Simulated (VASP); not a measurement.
Level of theory: HSE06 screened hybrid, VASP's PBE PAW potentials (set 64) (plane waves; VASP).

Input for VASP

**INCAR**
```
! general
SYSTEM   = Zn36O35
PREC     = Normal
ENCUT    = 400   ! plane-wave cut-off (eV)
LREAL    = Auto   ! projection in real space or not
LASPH    = .True.
ISYM     = 0

! electronic loop
EDIFF    = 1E-5   ! SCF stop (eV)
NELM     = 50
NELMIN   = 4
ALGO     = Normal   ! blocked Davidson
LMAXMIX  = 4   ! l cut-off of mixed one-centre charges

! smearing
ISMEAR   = 0   ! Gaussian
SIGMA    = 0.05

! functional
GGA      = PE   ! PBE
LHFCALC  = .True.
AEXX     = 0.25
HFSCREEN = 0.2   ! 1/Angstrom
PRECFOCK = Fast

! ions
ISIF     = 0

! output
LWAVE    = .False.
LCHARG   = .False.
```

**KPOINTS**
```
Automatic mesh
0
gamma
  1 1 1
0 0 0
```

### POSCAR
```
Zn36O35
1
    4.9323206973    -8.5430314063     0.0000000000
    4.9323206973     8.5430314063     0.0000000000
    0.0000000000     0.0000000000    10.5847754337
Zn O
36 35
Direct
  0.2207395753   0.1104423788   0.2498619476
  0.1110020467   0.2220993697   0.0001106762
  0.2220481797   0.1109396981   0.7508011778
  0.1101220724   0.2215150609   0.5018276599
  0.2205716455   0.4430298608   0.2501355841
  0.1112890985   0.5558709065   0.0008448084
  0.2219981108   0.4443812418   0.7509942075
  0.1107140426   0.5549806185   0.5003834528
  0.2221992010   0.7777025375   0.2509749228
  0.1111140519   0.8885966056   0.0005813284
  0.2221779204   0.7777242715   0.7506729535
  0.1107320704   0.8889105184   0.5002179613
  0.5563808311   0.1103827726   0.2498528400
  0.4442211068   0.2216772566   0.0015809055
  0.5555057654   0.1108712738   0.7508758474
  0.4435273014   0.2202573581   0.5001928710
  0.5553569589   0.4441398391   0.2492455041
  0.4443104043   0.5555169979   0.0016145403
  0.5553638755   0.4442779962   0.7522561978
  0.4434463778   0.5561994658   0.5003718904
  0.5563298455   0.7787131094   0.2501477004
  0.4441768641   0.8885412953   0.0006182563
  0.5554282855   0.7776257212   0.7510646961
  0.4444780902   0.8887810681   0.5003483786
  0.8887792598   0.1109279554   0.2506071533
  0.7777518591   0.2221253835   0.0001812969
  0.8888113271   0.1109989116   0.7511991483
  0.7778711456   0.2215411549   0.5018835992
  0.8891652225   0.4431856301   0.2500233082
  0.7779665716   0.5555751518   0.0015735516
  0.8889086068   0.4444669105   0.7509613313
  0.7789610978   0.5558580001   0.5002318017
  0.8890941645   0.7787513081   0.2500916338
  0.7777124966   0.8887811239   0.0005019799
  0.8888330264   0.7776554789   0.7509934872
  0.7779916358   0.8893166868   0.5020456281
  0.2243775376   0.1133870934   0.4398782406
  0.1107407440   0.2217963349   0.1899337610
  0.2229880992   0.1112850574   0.9402494582
  0.1112429102   0.2222849421   0.6906911196
  0.2242769269   0.4440513479   0.4401219906
  0.1111071296   0.5555174723   0.1907994455
  0.2230093363   0.4448979994   0.9404320003
  0.1108822246   0.5552674060   0.6895292378
  0.2220025150   0.7775757176   0.4406770684
  0.1109372729   0.8885076630   0.1905837475
  0.2222537978   0.7777616141   0.9400059379
  0.1107922781   0.8888603125   0.6894316820
  0.5555608314   0.1131644292   0.4398186095
  0.4453875554   0.2240041520   0.1932747917
  0.5550047429   0.1111866808   0.9403107463
  0.4452603896   0.2238062202   0.6871979286
  0.4451696441   0.5541195560   0.1933830601
  0.5554399755   0.4441070945   0.9412297868
  0.4451295402   0.5544922233   0.6874163666
  0.5554886990   0.7752948784   0.4401043096
  0.4442471965   0.8884733369   0.1905961362
  0.5550361408   0.7767580124   0.9404484134
  0.4446330420   0.8888448400   0.6894966106
  0.8886104270   0.1107733989   0.4402530801
  0.7776975231   0.2218780346   0.1899833699
  0.8887833023   0.1109264622   0.9404321245
  0.7776098887   0.2222922950   0.6907339011
  0.8862505041   0.4439683621   0.4400368874
  0.7754882077   0.5541689358   0.1932859856
  0.8886374553   0.4448688346   0.9403811649
  0.7757719215   0.5544856667   0.6873616114
  0.8861667561   0.7750792519   0.4400574976
  0.7777003435   0.8887514594   0.1902425554
  0.8884852386   0.7768417614   0.9403728114
  0.7775097672   0.8884882353   0.6908813345
```

POTCAR, in this order: Zn O (PBE.64 set). Program: vasp_gam. Read from the step before: WAVECAR.

Output

### OSZICAR
```
       N       E                     dE             d eps       ncg     rms          rms(c)
DAV:   1    -0.398791790981E+03   -0.39879E+03   -0.24288E+01   945   0.431E+01    0.104E+01
DAV:   2    -0.398619464952E+03    0.17233E+00   -0.11867E+01   927   0.142E+01    0.348E+00
DAV:   3    -0.398651932761E+03   -0.32468E-01   -0.94793E-01   999   0.424E+00    0.197E+00
DAV:   4    -0.398656958613E+03   -0.50259E-02   -0.17689E-01   864   0.951E-01    0.111E+00
DAV:   5    -0.398651723613E+03    0.52350E-02   -0.52586E-03  1098   0.463E-01    0.660E-01
DAV:   6    -0.398650061292E+03    0.16623E-02   -0.47028E-03   963   0.227E-01    0.410E-01
DAV:   7    -0.398649528534E+03    0.53276E-03   -0.11083E-03   927   0.166E-01    0.238E-01
DAV:   8    -0.398649420143E+03    0.10839E-03   -0.87547E-04   864   0.807E-02    0.144E-01
DAV:   9    -0.398649347506E+03    0.72638E-04   -0.26125E-05   657   0.101E-01    0.854E-02
DAV:  10    -0.398649325856E+03    0.21650E-04   -0.83110E-05   936   0.484E-02    0.494E-02
DAV:  11    -0.398649320875E+03    0.49810E-05   -0.49173E-05   738   0.238E-02
   1 F= -.39864932E+03 E0= -.39864932E+03  d E =-.609163E-16
```

**OUTCAR**
```
------------------------ aborting loop because EDIFF is reached ----------------------------------------
  volume of cell :      892.02
      direct lattice vectors                 reciprocal lattice vectors
     4.932320697 -8.543031406  0.000000000     0.101372159 -0.058527234  0.000000000
     4.932320697  8.543031406  0.000000000     0.101372159  0.058527234  0.000000000
     0.000000000  0.000000000 10.584775434     0.000000000  0.000000000  0.094475316
  FREE ENERGIE OF THE ION-ELECTRON SYSTEM (eV)
  ---------------------------------------------------
  free  energy   TOTEN  =      -398.6493208752 eV

  energy  without entropy=     -398.6493208752  energy(sigma->0) =     -398.64932088

  exchange ACFDT corr.  =         0.00000000  see jH, gK, PRB 81, 115126
```
(Selected blocks of OUTCAR.)

File OUTCAR:
```
 val. band max:        0.6434309013   @ k =   0.0000   0.0000   0.0000

 cond. band min:       2.7129119950   @ k =   0.0000   0.0000   0.0000


 Fermi energy:         0.9339861219

 k-point     1 :       0.0000    0.0000    0.0000
  band No.  band energies     occupation
      1     -19.5993      2.00000
      2     -19.2799      2.00000
      3     -19.2703      2.00000
      4     -19.1960      2.00000
      5     -19.1954      2.00000
      6     -19.1649      2.00000
      7     -19.1644      2.00000
      8     -19.1310      2.00000
      9     -19.1255      2.00000
     10     -18.9906      2.00000
     11     -18.9898      2.00000
     12     -18.9847      2.00000
     13     -18.9812      2.00000
     14     -18.9801      2.00000
     15     -18.9761      2.00000
     16     -18.9750      2.00000
     17     -18.9393      2.00000
     18     -18.9338      2.00000
     19     -18.9333      2.00000
     20     -18.9317      2.00000
     21     -18.9269      2.00000
     22     -18.8820      2.00000
     23     -18.8816      2.00000
     24     -18.8246      2.00000
     25     -18.8241      2.00000
     26     -18.7897      2.00000
     27     -18.7892      2.00000
     28     -18.7832      2.00000
     29     -18.7709      2.00000
     30     -18.7706      2.00000
     31     -18.7673      2.00000
     32     -18.7660      2.00000
     33     -18.7584      2.00000
     34     -18.7575      2.00000
     35     -18.7372      2.00000
     36      -7.1476      2.00000
     37      -7.1340      2.00000
     38      -7.1339      2.00000
     39      -7.1242      2.00000
     40      -7.1149      2.00000
     41      -7.1146      2.00000
     42      -7.0954      2.00000
     43      -7.0951      2.00000
     44      -7.0600      2.00000
     45      -7.0598      2.00000
     46      -7.0512      2.00000
     47      -7.0417      2.00000
     48      -7.0302      2.00000
     49      -7.0299      2.00000
     50      -7.0015      2.00000
     51      -7.0010      2.00000
...
```

The supercell is sampled at Γ alone, which is coarse: total energies, pressure and levels can be off, energies of defects by several tenths of an eV.

The cell is a supercell with a defect, built from ZnO (wurtzite): vac_O. The cell's shape comes from a PBE relaxation. The run is not spin-polarised, so no state with unpaired spins was tried.
